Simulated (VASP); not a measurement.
# MnPt with LDA: from relaxation to properties, part 3 of 7

What structure does MnPt take at this level, and what are its properties? The start is a cell from a database of measured crystal structures.

VASP 6.6.1, plane waves and PAW; the level of theory is named at each step.

So far. Step 5 (Magnetic order: antiferromagnetic, q = (1/2, 1/2, 0)): The energy lies -177.7 meV an atom from the first pattern. The run ends antiferromagnetic with a largest moment of 3.52 μB, and the mesh shows no gap. Step 6 (The orders side by side): The session goes on in the lowest magnetic state found: antiferromagnetic, q = (1/2, 1/2, 0). The next one lies 35.8 meV an atom higher.

## (7) Full relaxation (LDA)

This step: LDA, spin-polarised from an antiferromagnetic start; plane waves and PAW (Mn_pv, Pt) (VASP 6.6.1).

Properties are meant for the cell that this level of theory prefers, so cell and atoms are relaxed first (ISIF = 3) until forces and stress are small; EDIFFG sets the threshold.

The input, INCAR:

```
SYSTEM = MnPt
PREC = Accurate
ENCUT = 400
EDIFF = 1E-06
NELM = 100
ISMEAR = 1
SIGMA = 0.2
LREAL = .FALSE.
ALGO = Normal
GGA = CA
NBANDS = 31
ISPIN = 2
MAGMOM = 3.52 -3.52 0 0
LASPH = .TRUE.
LMAXMIX = 4
LORBIT = 11
LWAVE = .FALSE.
LCHARG = .FALSE.
KPAR = 4
IBRION = 2
NSW = 60
ISIF = 3
EDIFFG = -0.01
```

The input, POSCAR:

```
MnPt
1.0
    5.6600000000      0.0000000000      0.0000000000
    2.8300000000      2.8300000000      0.0000000000
    0.0000000000      0.0000000000      3.6600000000
Mn Pt
2 2
Direct
    0.0000000000      0.0000000000      0.0000000000
    0.5000000000      0.0000000000      0.0000000000
    0.0000000000      0.5000000000      0.5000000000
    0.5000000000      0.5000000000      0.5000000000
```

The input, KPOINTS:

```
Automatic mesh
0
Gamma
9 9 7
0 0 0
```

Potentials, in the order of the species: Mn_pv and Pt (LDA family, release 64).

Command:

```
$ mpirun -np 4 vasp_std
```

The program printed:

```text
[... set-up lines as in an earlier step ...]
 entering main loop
       N       E                     dE             d eps       ncg     rms          rms(c)
DAV:   1     0.412031817713E+03    0.41203E+03   -0.21657E+04  7976   0.145E+03
DAV:   2    -0.164548340183E+02   -0.42849E+03   -0.40055E+03  7916   0.419E+02
DAV:   3    -0.390301160499E+02   -0.22575E+02   -0.21301E+02  8385   0.106E+02
DAV:   4    -0.394438298727E+02   -0.41371E+00   -0.41215E+00  8217   0.141E+01
DAV:   5    -0.394509996309E+02   -0.71698E-02   -0.71694E-02  8364   0.201E+00    0.220E+01
DAV:   6    -0.404686001681E+02   -0.10176E+01   -0.35414E+01  7720   0.626E+01    0.303E+01
DAV:   7    -0.361281661354E+02    0.43404E+01   -0.25010E+01  8658   0.617E+01    0.111E+01
DAV:   8    -0.359646104840E+02    0.16356E+00   -0.15486E+00  7818   0.118E+01    0.554E+00
DAV:   9    -0.359190964453E+02    0.45514E-01   -0.29903E-01  8315   0.509E+00    0.279E+00
DAV:  10    -0.359002075732E+02    0.18889E-01   -0.86552E-02  8757   0.304E+00    0.137E+00
DAV:  11    -0.359056205873E+02   -0.54130E-02   -0.13035E-02  7930   0.984E-01    0.466E-01
DAV:  12    -0.359060267601E+02   -0.40617E-03   -0.16403E-03  8280   0.507E-01    0.175E-01
DAV:  13    -0.359060189252E+02    0.78349E-05   -0.36420E-04  8183   0.208E-01    0.583E-02
DAV:  14    -0.359060252615E+02   -0.63363E-05   -0.94065E-05  8372   0.699E-02    0.190E-02
DAV:  15    -0.359060241029E+02    0.11586E-05   -0.76250E-06  7678   0.228E-02    0.618E-03
DAV:  16    -0.359060239815E+02    0.12135E-06   -0.11371E-06  3916   0.804E-03
   1 F= -.35906024E+02 E0= -.35910638E+02  d E =-.359060E+02  mag=    -0.0000
 curvature:   0.00 expect dE= 0.000E+00 dE for cont linesearch  0.000E+00
 trial: gam= 0.00000 g(F)=  0.186E-58 g(S)=  0.121E+01 ort = 0.000E+00 (trialstep = 0.100E+01)
 search vector abs. value=  0.121E+01
 bond charge predicted
       N       E                     dE             d eps       ncg     rms          rms(c)
DAV:   1    -0.683084906574E+02   -0.32402E+02   -0.52133E+02  7524   0.225E+02    0.655E+01
DAV:   2    -0.543378212460E+02    0.13971E+02   -0.18709E+02  7482   0.147E+02    0.453E+01
DAV:   3    -0.435101074244E+02    0.10828E+02   -0.15663E+02  8664   0.145E+02    0.318E+01
DAV:   4    -0.359215185291E+02    0.75886E+01   -0.11644E+01  7966   0.354E+01    0.149E+01
DAV:   5    -0.353562839008E+02    0.56523E+00   -0.10454E+00  8754   0.871E+00    0.108E+01
DAV:   6    -0.353033646485E+02    0.52919E-01   -0.22939E-01  8404   0.435E+00    0.680E+00
DAV:   7    -0.354148266320E+02   -0.11146E+00   -0.58761E-01  8996   0.637E+00    0.334E+00
DAV:   8    -0.354283789083E+02   -0.13552E-01   -0.92905E-02  8314   0.231E+00    0.207E+00
DAV:   9    -0.354772087545E+02   -0.48830E-01   -0.23621E-01  8626   0.449E+00    0.128E+00
DAV:  10    -0.354802670477E+02   -0.30583E-02   -0.52372E-02  8234   0.179E+00    0.130E+00
DAV:  11    -0.354812192707E+02   -0.95222E-03   -0.66558E-03  7708   0.876E-01    0.759E-01
DAV:  12    -0.354794788489E+02    0.17404E-02   -0.23968E-03  8400   0.672E-01    0.274E-01
DAV:  13    -0.354800044773E+02   -0.52563E-03   -0.34124E-03  8122   0.546E-01    0.132E-01
DAV:  14    -0.354800081770E+02   -0.36997E-05   -0.20628E-04  7896   0.176E-01    0.463E-02
DAV:  15    -0.354800080847E+02    0.92304E-07   -0.13628E-05  8210   0.302E-02    0.245E-02
DAV:  16    -0.354800108552E+02   -0.27705E-05   -0.13277E-05  8412   0.395E-02    0.820E-03
DAV:  17    -0.354800107781E+02    0.77179E-07   -0.10615E-06  4014   0.787E-03
   2 F= -.35480011E+02 E0= -.35481803E+02  d E =0.426013E+00  mag=    -0.0000
[...]
3 F= -.36166324E+02 E0= -.36171681E+02  d E =-.260300E+00  mag=    -0.0000
[...]
4 F= -.36166890E+02 E0= -.36172259E+02  d E =-.260866E+00  mag=     0.0000
[...]
5 F= -.36188601E+02 E0= -.36194280E+02  d E =-.217103E-01  mag=    -0.0000
[...]
6 F= -.36194294E+02 E0= -.36200191E+02  d E =-.274035E-01  mag=     0.0000
[...]
7 F= -.36194317E+02 E0= -.36200211E+02  d E =-.274266E-01  mag=     0.0000
[...]
8 F= -.36194236E+02 E0= -.36200127E+02  d E =0.806924E-04  mag=     0.0000
 trial-energy change:    0.000081  1 .order    0.000060   -0.000209    0.000329
 step:   0.3435(harm=  0.3971)  dis= 0.00000  next Energy=   -36.194351 (dE=-0.345E-04)
 bond charge predicted
       N       E                     dE             d eps       ncg     rms          rms(c)
DAV:   1    -0.361969747113E+02   -0.27380E-02   -0.41583E-02  7496   0.215E+00    0.499E-01
DAV:   2    -0.361959314526E+02    0.10433E-02   -0.15828E-02  7594   0.167E+00    0.563E-01
DAV:   3    -0.361944393382E+02    0.14921E-02   -0.54329E-03  8376   0.107E+00    0.144E-01
DAV:   4    -0.361943688723E+02    0.70466E-04   -0.47707E-04  7902   0.275E-01    0.470E-02
DAV:   5    -0.361943610747E+02    0.77976E-05   -0.24598E-05  7734   0.418E-02    0.289E-02
DAV:   6    -0.361943571276E+02    0.39471E-05   -0.89119E-06  7986   0.267E-02    0.106E-02
DAV:   7    -0.361943569215E+02    0.20607E-06   -0.12309E-06  4408   0.124E-02
   9 F= -.36194357E+02 E0= -.36200249E+02  d E =-.400182E-04  mag=     0.0000
 curvature:  -0.20 expect dE=-0.953E-06 dE for cont linesearch -0.723E-06
 trial: gam= 0.00000 g(F)=  0.290E-58 g(S)=  0.482E-05 ort =-0.274E-04 (trialstep = 0.885E+00)
 search vector abs. value=  0.482E-05
 reached required accuracy - stopping structural energy minimisation
```

Run time: 2 min. Hardware: 4 MPI ranks of Intel Xeon 6975P-C (Granite Rapids), shared host; peak memory 1 GiB; 6.5 min of CPU time.

OUTCAR, selected parts (step 7):

```text
   NELECT =      46.0000    total number of electrons

 E-fermi :  11.1539

 spin component 1
 k-point     1 :       0.0000    0.0000    0.0000
  band No.  band energies     occupation
    ...
     17       9.4232      1.00000
     18       9.7226      1.00000
     19      10.5690      1.00014
     20      10.9341      1.03258
     21      10.9341      1.03258
     22      11.3889     -0.03505
     23      12.2718     -0.00000
     24      12.3587     -0.00000
     25      12.4010     -0.00000
     26      12.4010     -0.00000
    ...

 k-point     2 :       0.1111    0.0000    0.0000
  band No.  band energies     occupation
    ...
     18       9.7078      1.00000
     19      10.4264      1.00000
     20      10.4872      1.00001
     21      10.5187      1.00003
     22      10.9334      1.03276
     23      11.6355     -0.00173
     24      11.9687     -0.00000
     25      12.3487     -0.00000
     26      12.3739     -0.00000
     27      12.5042     -0.00000
    ...

  Total       -0.0140749     -0.0140749     -0.0017397      0.0000000     -0.0000000      0.0000000
  in kB       -0.4198628     -0.4198628     -0.0518963      0.0000000     -0.0000000      0.0000000
  external PRESSURE =      -0.2972073 kB  Pullay stress =       0.0000000 kB

 POSITION                                       TOTAL-FORCE (eV/Angst)
 -----------------------------------------------------------------------------------
      0.00000      0.00000      0.00000        -0.000000      0.000000      0.000000
      2.70672      0.00000     -0.00000        -0.000000      0.000000      0.000000
      1.35336      1.35336      1.83275         0.000000     -0.000000     -0.000000
      4.06008      1.35336      1.83275        -0.000000      0.000000      0.000000
 -----------------------------------------------------------------------------------
    total drift:                                0.000000      0.000000     -0.000000

  FREE ENERGIE OF THE ION-ELECTRON SYSTEM (eV)
  ---------------------------------------------------
  free  energy   TOTEN  =       -36.1943569215 eV

  energy  without entropy=      -36.2120343369  energy(sigma->0) =      -36.20024939

 reached required accuracy - stopping structural energy minimisation

 magnetization (x)
# of ion       s       p       d       tot
------------------------------------------
    1        0.022   0.045   3.191   3.257
    2       -0.022  -0.045  -3.191  -3.257
    3        0.000   0.000   0.000   0.000
    4        0.000   0.000   0.000   0.000
--------------------------------------------------
tot          0.000   0.000  -0.000  -0.000

[... 6 parts as in an earlier step ...]

[... 11 further parts left out ...]
```

CONTCAR:

```
MnPt
   1.00000000000000
     5.4134336588510008    0.0000000000000000   -0.0000000000000000
     2.7067168294255004    2.7067168294255004   -0.0000000000000000
     0.0000000000000000   -0.0000000000000000    3.6655023879999793
  Mn              Pt
     2     2
Direct
     0.0000000000000000    0.0000000000000000    0.0000000000000000
     0.5000000000000000    0.0000000000000000    0.0000000000000000
     0.0000000000000000    0.5000000000000000    0.5000000000000000
     0.5000000000000000    0.5000000000000000    0.5000000000000000
```

The magnetic order is the lowest of the few collinear ones that converged above; longer or canted patterns were not tried. The cell is doubled for it, so bands and modes from the zone boundary of the chemical cell fold onto Γ and the labels are those of the larger cell. After so large a change of volume the plane waves of the start cell no longer fit, so the final stress carries a basis-set error. The run keeps the 16 symmetry operations of its start, so it cannot find a distortion of lower symmetry.

Relaxation path:

| step | energy less that of the first step (eV) | largest force (eV/Å) | pressure (GPa) | volume (Å³) |
| --- | --- | --- | --- | --- |
| 1 | 0.0000 | 0.0000 | -15.72 | 58.63 |
| 2 | 0.4260 | 0.0000 | 37.29 | 47.25 |
| 3 | -0.2603 | 0.0000 | -0.57 | 54.01 |
| 4 | -0.2609 | 0.0000 | 0.27 | 53.81 |
| 5 | -0.2826 | 0.0000 | 0.15 | 53.73 |
| 6 | -0.2883 | 0.0000 | 0.24 | 53.65 |
| 7 | -0.2883 | 0.0000 | 0.22 | 53.66 |
| 8 | -0.2882 | 0.0000 | -0.35 | 53.81 |
| 9 | -0.2883 | 0.0000 | -0.03 | 53.71 |

| cell as run | before | after | change |
| --- | --- | --- | --- |
| a (Å) | 5.660 | 5.413 | -4.4 % |
| b (Å) | 4.002 | 3.828 | -4.4 % |
| c (Å) | 3.660 | 3.666 | +0.2 % |
| volume (Å³/atom) | 14.66 | 13.43 | -8.4 % |

Final coordinates:

```cif
data_structure
_symmetry_space_group_name_H-M 'P 1'
_symmetry_Int_Tables_number 1
_cell_length_a 5.4134
_cell_length_b 3.8279
_cell_length_c 3.6655
_cell_angle_alpha 90.000
_cell_angle_beta 90.000
_cell_angle_gamma 45.000
_cell_volume 53.71
loop_
_atom_site_label
_atom_site_type_symbol
_atom_site_fract_x
_atom_site_fract_y
_atom_site_fract_z
_atom_site_occupancy
Mn1 Mn 0.00000 0.00000 0.00000 1
Mn2 Mn 0.50000 0.00000 0.00000 1
Pt3 Pt 0.00000 0.50000 0.50000 1
Pt4 Pt 0.50000 0.50000 0.50000 1
```

This step gave:

* free energy (TOTEN): -36.19 eV
* energy at zero smearing: -36.20 eV
* Fermi energy: 11.15 eV
* pressure: -0.02972 GPa
* SCF cycles over all ionic steps: 89

Spin moment in the PAW sphere by atom:

| atom | spin moment in the PAW sphere (μB) |
| --- | --- |
| Mn1 | 3.26 |
| Mn2 | -3.26 |
| Pt3 | 0.00 |
| Pt4 | 0.00 |

It ends with forces that vanish by symmetry and a pressure of -0.03 GPa.

## (8) Second relaxation

The basis stayed that of the start cell while the cell moved. A rerun from the cell reached resets it; the error of the finite cutoff stays. The mesh changes with the cell too.

INCAR is that of step 7.

The input, POSCAR:

```
MnPt
1.0
    5.4134336589      0.0000000000      0.0000000000
    2.7067168294      2.7067168294      0.0000000000
    0.0000000000      0.0000000000      3.6655023880
Mn Pt
2 2
Direct
    0.0000000000      0.0000000000      0.0000000000
    0.5000000000      0.0000000000      0.0000000000
    0.0000000000      0.5000000000      0.5000000000
    0.5000000000      0.5000000000      0.5000000000
```

The input, KPOINTS:

```
Automatic mesh
0
Gamma
10 10 7
0 0 0
```

Command:

```
$ mpirun -np 4 vasp_std
```

The program printed:

```text
[... set-up lines as in an earlier step ...]
 entering main loop
       N       E                     dE             d eps       ncg     rms          rms(c)
DAV:   1     0.420098781128E+03    0.42010E+03   -0.21518E+04 11048   0.148E+03
DAV:   2    -0.161530306575E+02   -0.43625E+03   -0.40908E+03 10969   0.429E+02
DAV:   3    -0.392596193969E+02   -0.23107E+02   -0.21812E+02 11505   0.109E+02
DAV:   4    -0.396440645306E+02   -0.38445E+00   -0.38342E+00 11564   0.141E+01
DAV:   5    -0.396508770682E+02   -0.68125E-02   -0.68118E-02 11870   0.199E+00    0.257E+01
DAV:   6    -0.398515080011E+02   -0.20063E+00   -0.28719E+01 10864   0.582E+01    0.257E+01
DAV:   7    -0.366646801056E+02    0.31868E+01   -0.20918E+01 12332   0.581E+01    0.123E+01
DAV:   8    -0.361928641465E+02    0.47182E+00   -0.15167E+00 11208   0.124E+01    0.585E+00
DAV:   9    -0.361789278522E+02    0.13936E-01   -0.30546E-01 12080   0.513E+00    0.298E+00
DAV:  10    -0.361742041072E+02    0.47237E-02   -0.81226E-02 12323   0.278E+00    0.157E+00
DAV:  11    -0.361765978641E+02   -0.23938E-02   -0.12178E-02 11088   0.102E+00    0.439E-01
DAV:  12    -0.361768850338E+02   -0.28717E-03   -0.99030E-04 11710   0.279E-01    0.228E-01
DAV:  13    -0.361768220821E+02    0.62952E-04   -0.37769E-04 12277   0.235E-01    0.999E-02
DAV:  14    -0.361768197122E+02    0.23699E-05   -0.20400E-04 12536   0.143E-01    0.171E-02
DAV:  15    -0.361768225460E+02   -0.28338E-05   -0.15915E-05 10948   0.304E-02    0.608E-03
DAV:  16    -0.361768225483E+02   -0.23610E-08   -0.26448E-07  6216   0.532E-03
   1 F= -.36176823E+02 E0= -.36183314E+02  d E =-.361768E+02  mag=     0.0000
 curvature:   0.00 expect dE= 0.000E+00 dE for cont linesearch  0.000E+00
 trial: gam= 0.00000 g(F)=  0.201E-59 g(S)=  0.720E-04 ort = 0.000E+00 (trialstep = 0.100E+01)
 search vector abs. value=  0.720E-04
 bond charge predicted
       N       E                     dE             d eps       ncg     rms          rms(c)
DAV:   1    -0.361787771994E+02   -0.19547E-02   -0.31678E-02 10535   0.187E+00    0.434E-01
DAV:   2    -0.361779212660E+02    0.85593E-03   -0.11747E-02 10648   0.142E+00    0.483E-01
DAV:   3    -0.361768668257E+02    0.10544E-02   -0.40284E-03 11977   0.909E-01    0.128E-01
DAV:   4    -0.361768091229E+02    0.57703E-04   -0.37176E-04 11235   0.247E-01    0.411E-02
DAV:   5    -0.361768035489E+02    0.55740E-05   -0.19415E-05 11032   0.389E-02    0.258E-02
DAV:   6    -0.361768004820E+02    0.30669E-05   -0.76274E-06 11202   0.250E-02    0.924E-03
DAV:   7    -0.361768003265E+02    0.15554E-06   -0.10413E-06  6156   0.115E-02
   2 F= -.36176800E+02 E0= -.36183295E+02  d E =0.222219E-04  mag=     0.0000
 trial-energy change:    0.000022  1 .order    0.000014   -0.000072    0.000100
 step:   0.3523(harm=  0.4199)  dis= 0.00000  next Energy=   -36.176835 (dE=-0.123E-04)
 bond charge predicted
       N       E                     dE             d eps       ncg     rms          rms(c)
DAV:   1    -0.361776718617E+02   -0.87138E-03   -0.13371E-02 10507   0.122E+00    0.281E-01
DAV:   2    -0.361773145499E+02    0.35731E-03   -0.49707E-03 10642   0.930E-01    0.316E-01
DAV:   3    -0.361768651569E+02    0.44939E-03   -0.16867E-03 11900   0.586E-01    0.816E-02
DAV:   4    -0.361768418897E+02    0.23267E-04   -0.15254E-04 11151   0.157E-01    0.269E-02
DAV:   5    -0.361768394768E+02    0.24129E-05   -0.80784E-06 10997   0.256E-02    0.168E-02
DAV:   6    -0.361768381500E+02    0.13268E-05   -0.31540E-06 10625   0.160E-02    0.580E-03
DAV:   7    -0.361768380349E+02    0.11506E-06   -0.43812E-07  5425   0.748E-03
   3 F= -.36176838E+02 E0= -.36183332E+02  d E =-.154866E-04  mag=     0.0000
 curvature:  -0.21 expect dE=-0.942E-07 dE for cont linesearch -0.906E-07
 trial: gam= 0.00000 g(F)=  0.270E-58 g(S)=  0.455E-06 ort =-0.561E-05 (trialstep = 0.870E+00)
 search vector abs. value=  0.455E-06
 reached required accuracy - stopping structural energy minimisation
```

Elapsed: 49 s, on 4 MPI ranks; peak memory 1 GiB; 2.6 min of CPU time.

OUTCAR, selected parts (step 8):

```text
   k-points           NKPTS =     84   k-points in BZ     NKDIM =     84   number of bands    NBANDS=     31

   ENCUT  =  400.0 eV  29.40 Ry    5.42 a.u.   8.83  6.24  5.98*2*pi/ulx,y,z

   NELECT =      46.0000    total number of electrons

 E-fermi :  11.1688

 spin component 1
 k-point     1 :       0.0000    0.0000    0.0000
  band No.  band energies     occupation
    ...
     17       9.4331      1.00000
     18       9.7326      1.00000
     19      10.5799      1.00013
     20      10.9451      1.03347
     21      10.9451      1.03347
     22      11.4017     -0.03486
     23      12.2805     -0.00000
     24      12.3679     -0.00000
     25      12.4104     -0.00000
     26      12.4104     -0.00000
    ...

 k-point     2 :       0.1000    0.0000    0.0000
  band No.  band energies     occupation
    ...
     18       9.7194      1.00000
     19      10.4639      1.00000
     20      10.5722      1.00010
     21      10.6495      1.00074
     22      10.9445      1.03357
     23      11.7620     -0.00011
     24      12.0026     -0.00000
     25      12.3737     -0.00000
     26      12.3939     -0.00000
     27      12.5673     -0.00000
    ...

  Total        0.0028755      0.0028755      0.0046010     -0.0000000      0.0000000     -0.0000000
  in kB        0.0858266      0.0858266      0.1373289     -0.0000000      0.0000000     -0.0000000
  external PRESSURE =       0.1029940 kB  Pullay stress =       0.0000000 kB

 POSITION                                       TOTAL-FORCE (eV/Angst)
 -----------------------------------------------------------------------------------
      0.00000      0.00000      0.00000         0.000000     -0.000000     -0.000000
      2.70622      0.00000     -0.00000         0.000000     -0.000000      0.000000
      1.35311      1.35311      1.83239         0.000000      0.000000     -0.000000
      4.05933      1.35311      1.83239        -0.000000     -0.000000     -0.000000
 -----------------------------------------------------------------------------------
    total drift:                                0.000000      0.000000     -0.000000

  FREE ENERGIE OF THE ION-ELECTRON SYSTEM (eV)
  ---------------------------------------------------
  free  energy   TOTEN  =       -36.1768380349 eV

  energy  without entropy=      -36.1963188874  energy(sigma->0) =      -36.18333165

 magnetization (x)
# of ion       s       p       d       tot
------------------------------------------
    1        0.022   0.045   3.189   3.255
    2       -0.022  -0.045  -3.189  -3.255
    3        0.000   0.000   0.000   0.000
    4        0.000   0.000   0.000   0.000
--------------------------------------------------
tot          0.000   0.000   0.000   0.000

[... 2 parts as in an earlier step ...]

[... 14 further parts left out ...]
```

CONTCAR:

```
MnPt
   1.00000000000000
     5.4124341024648670    0.0000000000000185   -0.0000000000000000
     2.7062170511824521    2.7062170511824704   -0.0000000000000000
     0.0000000000000000   -0.0000000000000000    3.6647727888646915
  Mn              Pt
     2     2
Direct
     0.0000000000000000    0.0000000000000000    0.0000000000000000
     0.5000000000000000    0.0000000000000000    0.0000000000000000
     0.0000000000000000    0.5000000000000000    0.5000000000000000
     0.5000000000000000    0.5000000000000000    0.5000000000000000
```

Little changed from the start: no atom moved by 0.005 Å and no cell edge by 0.1 %.

This step gave:

| Property | Result |
| --- | --- |
| irreducible k points | 84 |
| free energy (TOTEN) | -36.18 eV |
| energy at zero smearing | -36.18 eV |
| Fermi energy | 11.17 eV |
| pressure | 0.01030 GPa |
| SCF cycles over all ionic steps | 30 |

It ends with forces that vanish by symmetry and a pressure of 0.01 GPa. The volume moved by only 0.06 %, so the volume is settled.

[end of part 3 of 7]

[Lines on the potential files, build, host, timing and source positions are cut from VASP's logs without a mark.]

[Logs are printed without paths, hosts, clocks, repeated set-up lines and the standing remarks that a program may print on its own settings, such as how far it seeks lower states.]

[Hosts, paths, dates, database ids (printed as entryN), source tags and the programs' standing remarks are cut or masked in the printed files.]

[A measured line is paired with the nearest computed mode of its activity, which favours agreement.]

[In band tables of VASP the shares of atoms and orbitals are scaled to a sum of 1 inside the atoms' spheres.]
